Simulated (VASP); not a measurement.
# 2H-MoSSe monolayer: relaxation and electronic structure, part 3 of 3

Wanted: how 2H-MoSSe monolayer relaxes, and what it costs to take an electron out.

VASP 6.6.1; PBE with D3(BJ), no spin polarisation; plane waves and PAW (Se, Mo, S).

So far. Step 3 (Potential and states of the slab): The vacuum level lies 5.99 eV above the highest filled level at the upper face; the two faces differ by 0.75 eV, the step that the slab's dipole of 0.037 e·Å makes. Step 4 (The slab in a field, field -0.1): Energy at zero smearing: -21.84096 eV.

### 5. The slab in a field, field 0.1

Input file INCAR:

```
SYSTEM = MoSeS
PREC = Normal
ENCUT = 340
EDIFF = 1E-06
NELM = 120
ISMEAR = -1
SIGMA = 0.05
LREAL = .FALSE.
ALGO = Fast
GGA = PE
IVDW = 12
NBANDS = 15
LORBIT = 11
LWAVE = .FALSE.
LCHARG = .FALSE.
KPAR = 2
IDIPOL = 3
LDIPOL = .TRUE.
DIPOL = 0.5 0.5 0.502
EFIELD = 0.1
LVHAR = .TRUE.
```

Input file POSCAR:

```
MoSeS
1.0
    3.2153530674      0.0000000000      0.0000000000
   -1.6076765337      2.7845774385      0.0000000000
    0.0000000000      0.0000000000     21.3930713782
Se Mo S
1 1 1
Direct
    0.3333333333      0.6666666667      0.4244974201
    0.0000000000      0.0000000000      0.5044786957
    0.3333333333      0.6666666667      0.5762540718
```

Input file KPOINTS:

```
Automatic mesh
0
Gamma
12 12 1
0 0 0
```

PAW data sets: Se, Mo and S (PBE family, release 64).

On the command line:

```bash
mpirun -np 2 vasp_std
```

The log of the run:

```text
[... set-up lines as in an earlier step ...]
 entering main loop
       N       E                     dE             d eps       ncg     rms          rms(c)
DAV:   1     0.107938188695E+03    0.10794E+03   -0.50882E+03   578   0.638E+02
DAV:   2    -0.111077519569E+02   -0.11905E+03   -0.11104E+03   871   0.155E+02
DAV:   3    -0.220012803399E+02   -0.10894E+02   -0.10764E+02   766   0.577E+01
DAV:   4    -0.222044082787E+02   -0.20313E+00   -0.20247E+00   755   0.939E+00
DAV:   5    -0.222093398471E+02   -0.49316E-02   -0.49306E-02   795   0.137E+00    0.223E+01
RMM:   6    -0.211865993978E+02    0.10227E+01   -0.34900E+00   632   0.987E+00    0.742E+00
RMM:   7    -0.209883956312E+02    0.19820E+00   -0.97142E-01   621   0.577E+00    0.627E+00
RMM:   8    -0.208569317891E+02    0.13146E+00   -0.54290E-01   644   0.431E+00    0.114E+00
RMM:   9    -0.208485445316E+02    0.83873E-02   -0.67187E-02   690   0.192E+00    0.334E-01
RMM:  10    -0.208462176208E+02    0.23269E-02   -0.11176E-02   672   0.663E-01    0.193E-01
RMM:  11    -0.208455860513E+02    0.63157E-03   -0.27663E-03   688   0.326E-01    0.980E-02
RMM:  12    -0.208456759857E+02   -0.89934E-04   -0.73884E-04   745   0.152E-01    0.460E-02
RMM:  13    -0.208458507537E+02   -0.17477E-03   -0.39057E-04   686   0.104E-01    0.573E-02
RMM:  14    -0.208458817443E+02   -0.30991E-04   -0.69318E-05   704   0.497E-02    0.231E-02
RMM:  15    -0.208461501650E+02   -0.26842E-03   -0.10976E-04   699   0.512E-02    0.187E-02
RMM:  16    -0.208462694786E+02   -0.11931E-03   -0.42242E-05   702   0.316E-02    0.147E-02
RMM:  17    -0.208463272907E+02   -0.57812E-04   -0.10108E-05   668   0.176E-02    0.481E-03
RMM:  18    -0.208463610544E+02   -0.33764E-04   -0.38561E-06   585   0.988E-03    0.300E-03
RMM:  19    -0.208463777888E+02   -0.16734E-04   -0.15535E-06   494   0.663E-03    0.172E-03
RMM:  20    -0.208463825727E+02   -0.47839E-05   -0.48212E-07   474   0.370E-03    0.156E-03
RMM:  21    -0.208463839369E+02   -0.13642E-05   -0.19754E-07   406   0.235E-03    0.513E-04
RMM:  22    -0.208463844759E+02   -0.53896E-06   -0.48461E-08   263   0.130E-03
   1 F= -.21848419E+02 E0= -.21848419E+02  d E =-.649636E-08
```

Elapsed: 9 s, on 2 MPI ranks of AMD EPYC 9R14 (Zen 4), shared host; peak memory 0.32 GiB.

From OUTCAR (step 5):

```text
   NELECT =      18.0000    total number of electrons

 dipolmoment           0.000000      0.000000      0.063806 electrons x Angstroem

 E-fermi :  -1.6854

 k-point     1 :       0.0000    0.0000    0.0000
  band No.  band energies     occupation
    ...
      5      -4.9176      2.00000
      6      -4.4849      2.00000
      7      -3.6379      2.00000
      8      -3.6379      2.00000
      9      -2.6239      2.00000
     10       0.3965      0.00000
     11       0.3965      0.00000
     12       0.7335      0.00000
     13       0.7335      0.00000
     14       2.4284      0.00000
    ...

 Edisp (eV)   -1.00203

  Total      -0.08042    -0.08042    -0.12856     0.00000    -0.00000     0.00000
  in kB      -0.67271    -0.67271    -1.07534     0.00000    -0.00000     0.00000
  external pressure =       -0.81 kB  Pullay stress =        0.00 kB

 POSITION                                       TOTAL-FORCE (eV/Angst)
 -----------------------------------------------------------------------------------
     -0.00000      1.85638      9.08130         0.000000      0.000000      0.008514
      0.00000      0.00000     10.79235        -0.000000     -0.000000      0.008798
     -0.00000      1.85638     12.32784        -0.000000     -0.000000     -0.017312
 -----------------------------------------------------------------------------------
    total drift:                                0.000001     -0.000003      0.000279

  FREE ENERGIE OF THE ION-ELECTRON SYSTEM (eV)
  ---------------------------------------------------
  free  energy   TOTEN  =       -21.8484189281 eV

  energy  without entropy=      -21.8484189216  energy(sigma->0) =      -21.84841892

 vacuum level on the upper side and lower side of the slab         2.722         3.483

[... 8 parts as in an earlier step ...]

[... 9 further parts left out ...]
```

Numbers from this step:

```
electronic cycles              : 22
free energy (TOTEN)            : -21.85 eV
Fermi energy                   : -1.685 eV
dipole moment                  : 0, 0, 0.06381 e·Å
gap on the k-mesh              : 1.673 eV
least direct gap on the k-mesh : 1.673 eV
```

The planar average of the electrostatic potential oscillates, so the rows of the table below give means over windows of 1 Å about each position, cut where the curve ends. Its maxima inside the range that stand out by 2 % of the span (Å: eV): 10.0: -5.08, 11.5: -5.71, 14.7: 5.00. Its minima: 9.2: -11.6, 10.8: -8.70, 12.3: -14.4.

Zero at the Fermi level. Table of planar average of the electrostatic potential by height; means over each step:

| height (Å) | planar average of the electrostatic potential (eV) |
| --- | --- |
| 0 | 5.05 |
| 1 | 5.11 |
| 2 | 5.01 |
| 3 | 4.91 |
| 4 | 4.81 |
| 5 | 4.71 |
| 6 | 4.60 |
| 7 | 4.36 |
| 8 | 1.16 |
| 9 | -10.4 |
| 10 | -6.81 |
| 11 | -7.70 |
| 12 | -10.8 |
| 13 | -2.69 |
| 14 | 4.71 |
| 15 | 4.98 |
| 16 | 4.90 |
| 17 | 4.80 |
| 18 | 4.70 |
| 19 | 4.60 |
| 20 | 4.50 |
| 21 | 4.45 |

Energy at zero smearing: -21.84842 eV.

### 6. Derived quantities

This step: slab, PBE + D3(BJ); plane waves and PAW (VASP 6.6.1).

No new run; the numbers come from the runs before.

This step gave:

- polarisability per area of the slab or monolayer: 0.4261 Å
- ionisation potential at the upper face: 5.987 eV

VASP counts both for electrons: a positive EFIELD is a field along -c, and a positive dipole, in electrons times A, points along -c. Field, by row:

| EFIELD (eV/Å) | dipole along z (e Å) | energy change (eV) |
| --- | --- | --- |
| -0.1 | 0.01082 | 0.002402 |
| 0 | 0.03731 | 0 |
| 0.1 | 0.06381 | -0.005055 |

The polarisability is the slope of the dipole against the field, as a volume for each unit of area.

### 7. Slab, bad settings

This step: PBE with D3(BJ), no spin polarisation; plane waves and PAW (Se, Mo, S) (VASP 6.6.1).

As a lesson, the run is repeated with a fault in its input.

INCAR: that of step 5 with these lines changed.

```diff
@@ -4,3 +4,3 @@
 EDIFF = 1E-06
-NELM = 120
+NELM = 84
 ISMEAR = -1
@@ -19,3 +19,3 @@
 DIPOL = 0.5 0.5 0.502
-EFIELD = 0.1
 LVHAR = .TRUE.
+LVACPOTAV = .TRUE.
```

POSCAR is that of step 5.

Input file KPOINTS:

```
Automatic mesh
0
Gamma
1 1 1
0 0 0
```

On the command line:

```bash
mpirun -np 2 vasp_gam
```

The log of the run:

```text
[... set-up lines as in an earlier step ...]
 entering main loop
       N       E                     dE             d eps       ncg     rms          rms(c)
DAV:   1     0.110909843005E+03    0.11091E+03   -0.44865E+03    30   0.557E+02
DAV:   2    -0.360142891609E+00   -0.11127E+03   -0.83451E+02    44   0.180E+02
DAV:   3    -0.139866588332E+02   -0.13627E+02   -0.13322E+02    45   0.655E+01
DAV:   4    -0.142152409608E+02   -0.22858E+00   -0.21697E+00    44   0.857E+00
DAV:   5    -0.142230761912E+02   -0.78352E-02   -0.78264E-02    30   0.169E+00    0.158E+01
RMM:   6    -0.136572319078E+02    0.56584E+00   -0.39204E+00    34   0.814E+00    0.123E+01
RMM:   7    -0.133512402332E+02    0.30599E+00   -0.28564E+00    34   0.928E+00    0.497E+00
RMM:   8    -0.127017264736E+02    0.64951E+00   -0.84189E-01    34   0.559E+00    0.152E+00
RMM:   9    -0.127141784184E+02   -0.12452E-01   -0.15309E-01    35   0.273E+00    0.132E+00
RMM:  10    -0.127057385130E+02    0.84399E-02   -0.33843E-02    34   0.146E+00    0.290E-01
RMM:  11    -0.127024282840E+02    0.33102E-02   -0.85210E-03    35   0.577E-01    0.124E-01
RMM:  12    -0.127022166219E+02    0.21166E-03   -0.26648E-03    38   0.285E-01    0.737E-02
RMM:  13    -0.127022256768E+02   -0.90549E-05   -0.17831E-03    34   0.204E-01    0.716E-02
RMM:  14    -0.127024416151E+02   -0.21594E-03   -0.28162E-04    35   0.114E-01    0.213E-02
RMM:  15    -0.127027340272E+02   -0.29241E-03   -0.36828E-04    39   0.838E-02    0.175E-02
RMM:  16    -0.127028258658E+02   -0.91839E-04   -0.67153E-05    38   0.356E-02    0.138E-02
RMM:  17    -0.127029990363E+02   -0.17317E-03   -0.80406E-05    36   0.330E-02    0.407E-03
RMM:  18    -0.127030304101E+02   -0.31374E-04   -0.12487E-05    29   0.130E-02    0.371E-03
RMM:  19    -0.127030482473E+02   -0.17837E-04   -0.50606E-06    24   0.824E-03    0.315E-03
RMM:  20    -0.127030559698E+02   -0.77225E-05   -0.46075E-06    24   0.747E-03    0.164E-03
RMM:  21    -0.127030574171E+02   -0.14474E-05   -0.37747E-07    21   0.357E-03    0.690E-04
RMM:  22    -0.127030572273E+02    0.18985E-06   -0.42036E-07    17   0.254E-03
 [... a notice as in an earlier step ...]

   1 F= -.13705092E+02 E0= -.13705092E+02  d E =-.233357E-09
```

Run time: 3 s. Hardware: 2 MPI ranks; peak memory 0.25 GiB.

Parts of OUTCAR (step 7):

```text
   k-points           NKPTS =      1   k-points in BZ     NKDIM =      1   number of bands    NBANDS=     15

   NELECT =      18.0000    total number of electrons

 dipolmoment           0.000000      0.000000      0.057343 electrons x Angstroem

 E-fermi :  -1.6042

 k-point     1 :       0.0000    0.0000    0.0000
  band No.  band energies     occupation
    ...
      5      -5.2720      2.00000
      6      -5.2720      2.00000
      7      -4.2587      2.00000
      8      -4.2587      2.00000
      9      -2.7872      2.00000
     10      -0.3714      0.00000
     11      -0.3714      0.00000
     12      -0.1714      0.00000
     13      -0.1714      0.00000
     14       1.8748      0.00000
    ...

 Edisp (eV)   -1.00203

  Total       9.79685     9.79685    -8.55137     0.00000     0.00000     0.00000
  in kB      81.94754    81.94754   -71.52947     0.00000     0.00000     0.00000
  external pressure =       30.79 kB  Pullay stress =        0.00 kB

 POSITION                                       TOTAL-FORCE (eV/Angst)
 -----------------------------------------------------------------------------------
     -0.00000      1.85638      9.08130         0.000000      0.000000      2.666875
      0.00000      0.00000     10.79235        -0.000000      0.000000     -0.120832
     -0.00000      1.85638     12.32784         0.000000     -0.000000     -2.546043
 -----------------------------------------------------------------------------------
    total drift:                               -0.000001     -0.000007      0.001280

  FREE ENERGIE OF THE ION-ELECTRON SYSTEM (eV)
  ---------------------------------------------------
  free  energy   TOTEN  =       -13.7050916796 eV

  energy  without entropy=      -13.7050916793  energy(sigma->0) =      -13.70509168

 vacuum level on the upper side and lower side of the slab         4.210         3.050

[... 6 parts as in an earlier step ...]

[... 5 further parts left out ...]
```

The fault in the input: one k point for a small cell. The run ended without an error; the comparison shows what it cost.

Against the run that it repeats, NBANDS also differs.

Side by side:

| quantity | this run | the run it repeats | difference |
| --- | --- | --- | --- |
| energy at zero smearing (eV) | -13.705 | -21.843 | 8.14 |
| free energy (TOTEN) (eV) | -13.705 | -21.843 | 8.14 |
| Fermi energy (eV) | -1.6042 | -1.6912 | 0.0870 |
| gap on the k-mesh (eV) | 2.4158 | 1.6734 | 0.742 |
| electronic cycles | 22 | 21 | 1 |

The two runs differ clearly in the free energy (TOTEN): -13.7 eV against -21.8 eV.

The energy is off by more than 1 eV an atom and means nothing for this system.

### 8. Summary of results

```yaml
ionisation_potential_of_the_slab: 5.99 eV
polarisability_per_area_of_the_slab_or_monolayer: 0.426 Å
```

In words: The ionisation potential is 5.99 eV at the upper face and 5.23 eV at the lower. The atom that ends on top (S) moved inwards by 0.07 Å, counted from the mean of all atoms. Semilocal band edges put the ionisation potential too low and the gap too small. The slab has a gap, so the level below the vacuum is counted from the highest filled level.

[Lines on the potential files, build, host, timing and source positions are cut from VASP's logs without a mark.]

[Logs are printed without paths, hosts, clocks, repeated set-up lines and the standing remarks that a program may print on its own settings, such as how far it seeks lower states.]

[Hosts, paths, dates, database ids (printed as entryN), source tags and the programs' standing remarks are cut or masked in the printed files.]

[In band tables of VASP the shares of atoms and orbitals are scaled to a sum of 1 inside the atoms' spheres.]

[Runs that stopped without an error message from VASP are left out.]
